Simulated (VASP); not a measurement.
Calculation: PBE GGA, VASP's PBE PAW potentials (set 64) (plane waves; VASP).

The input files of a VASP run:

File KPOINTS:
```
Automatic mesh
0
Gamma
6 6 6
0 0 0
```

**POSCAR**
```
KTaO3
1
    4.0288805204     0.0000000000     0.0000000000
    0.0000000000     4.0288805204     0.0000000000
    0.0000000000     0.0000000000     4.0288805204
K Ta O
1 1 3
Direct
  0.0000000000   0.0000000000   0.0000000000
  0.5000000000   0.5000000000   0.5000000000
  0.5000000000   0.0000000000   0.5000000000
  0.0000000000   0.5000000000   0.5000000000
  0.5000000000   0.5000000000   0.0000000000
```

**INCAR**
```
LWAVE = .FALSE.
LREAL = .FALSE.
NSW = 1   # most ionic steps
SIGMA = 0.01
IBRION = 8
LCHARG = .FALSE.
ALGO = Normal   # blocked Davidson
SYSTEM = KTaO3
LASPH = .TRUE.   # aspherical one-centre terms
EDIFF = 1E-8
PREC = Accurate
LMAXMIX = 6   # l cut-off of mixed one-centre charges
GGA = PE   # PBE
LEPSILON = .TRUE.
ISMEAR = 0   # Gaussian
ENCUT = 520   # plane-wave cut-off (eV)
NELM = 100   # most electronic steps
```

POTCAR, in this order: K_sv Ta_pv O (PBE.64 set). Program: vasp_std.

The run wrote:

OSZICAR:
```
...
 Linear response progress:
  Degree of freedom:   1/  4
       N       E                     dE             d eps       ncg     rms          rms(c)
RMM:   1    -0.312471523602E+00   -0.31247E+00    0.18452E-01  3130   0.277E+00
RMM:   2    -0.314053443563E+00   -0.15819E-02   -0.43571E-02  3216   0.695E-01    0.447E-02
RMM:   3    -0.314966605871E+00   -0.91316E-03   -0.30916E-03  3330   0.209E-01    0.249E-02
RMM:   4    -0.315194422955E+00   -0.22782E-03   -0.67906E-04  3543   0.647E-02    0.203E-02
RMM:   5    -0.315252272493E+00   -0.57850E-04   -0.12487E-04  3660   0.282E-02    0.125E-02
RMM:   6    -0.315286395067E+00   -0.34123E-04   -0.27651E-05  3622   0.153E-02    0.887E-04
RMM:   7    -0.315286955087E+00   -0.56002E-06   -0.88699E-06  3587   0.675E-03    0.151E-03
RMM:   8    -0.315287768148E+00   -0.81306E-06   -0.68533E-06  3794   0.380E-03    0.864E-04
RMM:   9    -0.315283556036E+00    0.42121E-05   -0.37052E-06  3658   0.258E-03    0.455E-04
RMM:  10    -0.315284508604E+00   -0.95257E-06    0.51466E-07  3644   0.159E-03    0.321E-04
RMM:  11    -0.315283136113E+00    0.13725E-05   -0.19674E-07  3716   0.116E-03    0.757E-05
RMM:  12    -0.315282908764E+00    0.22735E-06   -0.12958E-07  4026   0.836E-04    0.797E-05
RMM:  13    -0.315282701569E+00    0.20720E-06    0.50501E-08  3774   0.673E-04    0.445E-05
RMM:  14    -0.315282484869E+00    0.21670E-06   -0.37207E-07  3731   0.581E-04    0.364E-05
RMM:  15    -0.315282613459E+00   -0.12859E-06    0.28155E-08  3806   0.503E-04    0.351E-05
RMM:  16    -0.315282619165E+00   -0.57058E-08   -0.11134E-07  3740   0.453E-04    0.409E-05
 Linear response progress:
  Degree of freedom:   2/  4
       N       E                     dE             d eps       ncg     rms          rms(c)
RMM:   1    -0.192031609797E+00   -0.19203E+00    0.78664E+00  2259   0.175E+01
RMM:   2    -0.214286961799E+00   -0.22255E-01   -0.37012E-02  2811   0.126E+00    0.156E-01
RMM:   3    -0.213075820313E+00    0.12111E-02   -0.20013E-03  3052   0.219E-01    0.866E-02
RMM:   4    -0.211943398032E+00    0.11324E-02   -0.35734E-04  3282   0.107E-01    0.281E-02
RMM:   5    -0.211700687303E+00    0.24271E-03   -0.43936E-05  3424   0.320E-02    0.688E-03
RMM:   6    -0.211632243802E+00    0.68444E-04   -0.10260E-05  3669   0.115E-02    0.242E-03
RMM:   7    -0.211624899132E+00    0.73447E-05   -0.31306E-06  3476   0.495E-03    0.741E-04
RMM:   8    -0.211624757545E+00    0.14159E-06   -0.24409E-06  3806   0.243E-03    0.374E-04
RMM:   9    -0.211625705936E+00   -0.94839E-06   -0.12237E-06  3725   0.161E-03    0.114E-04
RMM:  10    -0.211626113248E+00   -0.40731E-06   -0.58849E-07  3730   0.115E-03    0.412E-05
RMM:  11    -0.211626171474E+00   -0.58226E-07   -0.56569E-07  4135   0.865E-04    0.350E-05
RMM:  12    -0.211626255832E+00   -0.84358E-07   -0.16968E-07  3858   0.721E-04    0.194E-05
RMM:  13    -0.211626252184E+00    0.36483E-08   -0.25891E-07  3959   0.626E-04    0.121E-05
RMM:  14    -0.211626278585E+00   -0.26401E-07   -0.12414E-07  4021   0.560E-04    0.860E-06
RMM:  15    -0.211626324478E+00   -0.45892E-07   -0.39236E-07  3979   0.517E-04    0.454E-06
RMM:  16    -0.211626326595E+00   -0.21170E-08   -0.45769E-08  3981   0.486E-04    0.372E-06
 Linear response progress:
  Degree of freedom:   3/  4
       N       E                     dE             d eps       ncg     rms          rms(c)
RMM:   1    -0.371923776939E+00   -0.37192E+00    0.25328E-01  5393   0.287E+00
RMM:   2    -0.366885216845E+00    0.50386E-02   -0.17046E-02  4861   0.478E-01    0.116E-01
RMM:   3    -0.368395603526E+00   -0.15104E-02   -0.30780E-03  4762   0.171E-01    0.562E-02
RMM:   4    -0.369940047067E+00   -0.15444E-02   -0.61970E-04  4894   0.115E-01    0.178E-02
RMM:   5    -0.370099606274E+00   -0.15956E-03   -0.11817E-04  5656   0.362E-02    0.706E-03
RMM:   6    -0.370109555421E+00   -0.99491E-05   -0.19897E-05  5944   0.136E-02    0.364E-03
RMM:   7    -0.370091774227E+00    0.17781E-04   -0.74478E-06  5518   0.760E-03    0.682E-04
RMM:   8    -0.370099756104E+00   -0.79819E-05   -0.15356E-06  6006   0.346E-03    0.443E-04
RMM:   9    -0.370099543811E+00    0.21229E-06    0.65001E-07  6139   0.202E-03    0.206E-04
RMM:  10    -0.370099288721E+00    0.25509E-06   -0.18781E-06  6325   0.135E-03    0.122E-04
RMM:  11    -0.370098805333E+00    0.48339E-06    0.68995E-07  6287   0.924E-04    0.840E-05
RMM:  12    -0.370098862990E+00   -0.57657E-07   -0.77210E-07  6389   0.707E-04    0.742E-05
RMM:  13    -0.370098863531E+00   -0.54071E-09    0.11991E-07  6503   0.532E-04    0.780E-05
RMM:  14    -0.370098715504E+00    0.14803E-06   -0.27461E-07  5834   0.464E-04    0.176E-04
RMM:  15    -0.370098985272E+00   -0.26977E-06    0.70602E-08  5755   0.413E-04    0.410E-05
RMM:  16    -0.370099031841E+00   -0.46569E-07    0.10790E-08  6221   0.352E-04    0.185E-05
RMM:  17    -0.370099058890E+00   -0.27049E-07    0.81676E-08  6225   0.313E-04    0.136E-05
RMM:  18    -0.370099066077E+00   -0.71874E-08   -0.28795E-07  5747   0.296E-04    0.152E-05
RMM:  19    -0.370099078204E+00   -0.12126E-07    0.63014E-08  5883   0.284E-04    0.132E-05
RMM:  20    -0.370099082678E+00   -0.44739E-08   -0.21922E-07  5675   0.275E-04    0.166E-05
RMM:  21    -0.370099077675E+00    0.50024E-08    0.22598E-07  5143   0.270E-04    0.129E-05
RMM:  22    -0.370099076235E+00    0.14406E-08   -0.11422E-07  4559   0.266E-04    0.136E-05
RMM:  23    -0.370099076383E+00   -0.14807E-09   -0.41019E-08  4111   0.264E-04    0.126E-05
 Linear response progress:
  Degree of freedom:   4/  4
       N       E                     dE             d eps       ncg     rms          rms(c)
RMM:   1    -0.379881646720E+00   -0.37988E+00    0.36505E-01  3517   0.309E+00
RMM:   2    -0.374913368079E+00    0.49683E-02   -0.17620E-02  3054   0.540E-01    0.197E-01
RMM:   3    -0.376533673720E+00   -0.16203E-02   -0.40587E-03  2735   0.269E-01    0.109E-01
RMM:   4    -0.378636948159E+00   -0.21033E-02   -0.14350E-03  2876   0.176E-01    0.424E-02
RMM:   5    -0.379090257667E+00   -0.45331E-03   -0.14743E-04  3226   0.576E-02    0.668E-03
RMM:   6    -0.379106403478E+00   -0.16146E-04   -0.23652E-05  3430   0.161E-02    0.498E-03
RMM:   7    -0.379066567500E+00    0.39836E-04   -0.38775E-06  3071   0.997E-03    0.173E-03
RMM:   8    -0.379089276019E+00   -0.22709E-04    0.38611E-07  3372   0.471E-03    0.405E-04
RMM:   9    -0.379092907979E+00   -0.36320E-05   -0.39051E-07  3700   0.209E-03    0.223E-04
RMM:  10    -0.379092278120E+00    0.62986E-06   -0.67123E-07  3730   0.129E-03    0.734E-05
RMM:  11    -0.379090940676E+00    0.13374E-05   -0.11383E-06  3754   0.936E-04    0.495E-05
RMM:  12    -0.379091122317E+00   -0.18164E-06   -0.95789E-07  3960   0.758E-04    0.312E-05
RMM:  13    -0.379091112558E+00    0.97587E-08   -0.41272E-07  3951   0.642E-04    0.198E-05
RMM:  14    -0.379091261085E+00   -0.14853E-06   -0.10906E-06  3830   0.587E-04    0.552E-06
RMM:  15    -0.379091295760E+00   -0.34675E-07   -0.93252E-07  4058   0.544E-04    0.433E-06
RMM:  16    -0.379091300290E+00   -0.45301E-08   -0.10102E-06  3597   0.523E-04    0.361E-06
RMM:  17    -0.379091313859E+00   -0.13569E-07   -0.13257E-06  3554   0.508E-04    0.273E-06
RMM:  18    -0.379091308994E+00    0.48653E-08   -0.61822E-07  3180   0.498E-04    0.305E-06
RMM:  19    -0.379091325177E+00   -0.16183E-07   -0.91989E-07  3458   0.493E-04    0.169E-06
RMM:  20    -0.379091325671E+00   -0.49390E-09   -0.75525E-07  3249   0.490E-04    0.209E-06
RMM:  21    -0.379091323342E+00    0.23287E-08   -0.14420E-06  2903   0.487E-04    0.167E-06
RMM:  22    -0.379091321192E+00    0.21505E-08   -0.85736E-07  2697   0.484E-04    0.188E-06
 Linear response finished
```

OUTCAR:
```
------------------------ aborting loop because EDIFF is reached ----------------------------------------

 HEAD OF MICROSCOPIC STATIC DIELECTRIC TENSOR (INDEPENDENT PARTICLE, excluding Hartree and local field effects)
 ------------------------------------------------------
           5.657656    -0.000000    -0.000000
          -0.000000     5.657656    -0.000000
           0.000000     0.000000     5.657656
 ------------------------------------------------------

 MACROSCOPIC STATIC DIELECTRIC TENSOR (including local field effects in DFT)
 ------------------------------------------------------
           5.543444    -0.000000     0.000000
          -0.000000     5.543444    -0.000000
           0.000000    -0.000000     5.543444
 ------------------------------------------------------

 PIEZOELECTRIC TENSOR (including local field effects)  for field in x, y, z        (e  Angst)
          XX          YY          ZZ          XY          YZ          ZX
  --------------------------------------------------------------------------------
  x     0.00000     0.00000     0.00000     0.00000     0.00000     0.00000
  y     0.00000     0.00000     0.00000     0.00000     0.00000     0.00000
  z     0.00000     0.00000     0.00000     0.00000     0.00000     0.00000

 PIEZOELECTRIC TENSOR (including local field effects)  for field in x, y, z        (C/m^2)
          XX          YY          ZZ          XY          YZ          ZX
  --------------------------------------------------------------------------------
  x     0.00000     0.00000     0.00000     0.00000     0.00000     0.00000
  y     0.00000     0.00000     0.00000     0.00000     0.00000     0.00000
  z     0.00000     0.00000     0.00000     0.00000     0.00000     0.00000

 BORN EFFECTIVE CHARGES (including local field effects) (in |e|, cummulative output)
 ---------------------------------------------------------------------------------
 ion    1
    1     1.15380     0.00000     0.00000
    2     0.00000     1.15380    -0.00000
    3     0.00000    -0.00000     1.15380
 ion    2
    1     8.85632    -0.00000    -0.00000
    2     0.00000     8.85632    -0.00000
    3    -0.00000    -0.00000     8.85632
 ion    3
    1    -1.66993    -0.00000     0.00000
    2    -0.00000    -6.67027    -0.00000
    3    -0.00000    -0.00000    -1.66993
 ion    4
    1    -6.67027     0.00000     0.00000
    2     0.00000    -1.66993     0.00000
    3     0.00000    -0.00000    -1.66993
 ion    5
    1    -1.66993     0.00000     0.00000
    2    -0.00000    -1.66993    -0.00000
    3    -0.00000     0.00000    -6.67027

   1 f  =   15.142082 THz    95.140509 2PiTHz  505.085496 cm-1    62.622592 meV
             X         Y         Z           dx          dy          dz
      0.000000  0.000000  0.000000     0.000000   -0.000000    0.006758
      2.014440  2.014440  2.014440    -0.000000    0.000000   -0.023469
      2.014440  0.000000  2.014440     0.000000    0.000000    0.430544
      0.000000  2.014440  2.014440    -0.000000   -0.000000    0.430544
      2.014440  2.014440  0.000000     0.000000   -0.000000   -0.792885

   2 f  =   15.142082 THz    95.140509 2PiTHz  505.085496 cm-1    62.622592 meV
             X         Y         Z           dx          dy          dz
      0.000000  0.000000  0.000000     0.006753    0.000259   -0.000000
      2.014440  2.014440  2.014440    -0.023452   -0.000899    0.000000
      2.014440  0.000000  2.014440     0.430228   -0.030374    0.000000
      0.000000  2.014440  2.014440    -0.792303    0.016494   -0.000000
      2.014440  2.014440  0.000000     0.430228    0.016494    0.000000

   3 f  =   15.142082 THz    95.140509 2PiTHz  505.085496 cm-1    62.622592 meV
             X         Y         Z           dx          dy          dz
      0.000000  0.000000  0.000000    -0.000259    0.006753   -0.000000
      2.014440  2.014440  2.014440     0.000899   -0.023452   -0.000000
      2.014440  0.000000  2.014440    -0.016494   -0.792303    0.000000
      0.000000  2.014440  2.014440     0.030374    0.430228   -0.000000
      2.014440  2.014440  0.000000    -0.016494    0.430228   -0.000000

   4 f  =    7.890013 THz    49.574416 2PiTHz  263.182514 cm-1    32.630458 meV
             X         Y         Z           dx          dy          dz
      0.000000  0.000000  0.000000     0.000000   -0.000000   -0.000000
      2.014440  2.014440  2.014440    -0.000000   -0.000000   -0.000000
      2.014440  0.000000  2.014440     0.185141    0.000000    0.551720
      0.000000  2.014440  2.014440    -0.000000   -0.401657   -0.551720
      2.014440  2.014440  0.000000    -0.185141    0.401657   -0.000000

   5 f  =    7.890013 THz    49.574416 2PiTHz  263.182514 cm-1    32.630458 meV
             X         Y         Z           dx          dy          dz
      0.000000  0.000000  0.000000     0.000000   -0.000000   -0.000000
      2.014440  2.014440  2.014440    -0.000000   -0.000000    0.000000
      2.014440  0.000000  2.014440    -0.152019    0.000000    0.439060
      0.000000  2.014440  2.014440    -0.000000    0.533026   -0.439060
      2.014440  2.014440  0.000000     0.152019   -0.533026    0.000000

   6 f  =    7.890013 THz    49.574416 2PiTHz  263.182514 cm-1    32.630458 meV
             X         Y         Z           dx          dy          dz
      0.000000  0.000000  0.000000    -0.000000    0.000000    0.000000
      2.014440  2.014440  2.014440     0.000000    0.000000   -0.000000
      2.014440  0.000000  2.014440     0.665292   -0.000000   -0.053210
      0.000000  2.014440  2.014440     0.000000    0.233571    0.053210
      2.014440  2.014440  0.000000    -0.665292   -0.233571    0.000000

   7 f  =    5.378209 THz    33.792283 2PiTHz  179.397736 cm-1    22.242475 meV
             X         Y         Z           dx          dy          dz
      0.000000  0.000000  0.000000     0.118865   -0.128026    0.893938
      2.014440  2.014440  2.014440    -0.033329    0.035898   -0.250656
      2.014440  0.000000  2.014440    -0.024396    0.026383   -0.183472
      0.000000  2.014440  2.014440    -0.024495    0.026276   -0.183472
      2.014440  2.014440  0.000000    -0.024396    0.026276   -0.184216

   8 f  =    5.378209 THz    33.792283 2PiTHz  179.397736 cm-1    22.242475 meV
...
```
(Selected blocks of OUTCAR.)

The dielectric response may not be converged in the k-mesh; for small gaps it tends to come out too large.

The compound is KTaO3 in the cubic perovskite structure. Its cell was relaxed first, but in this run it is a saddle point, not a minimum: three polar modes at Γ, further down the list, are imaginary (69i cm-1).
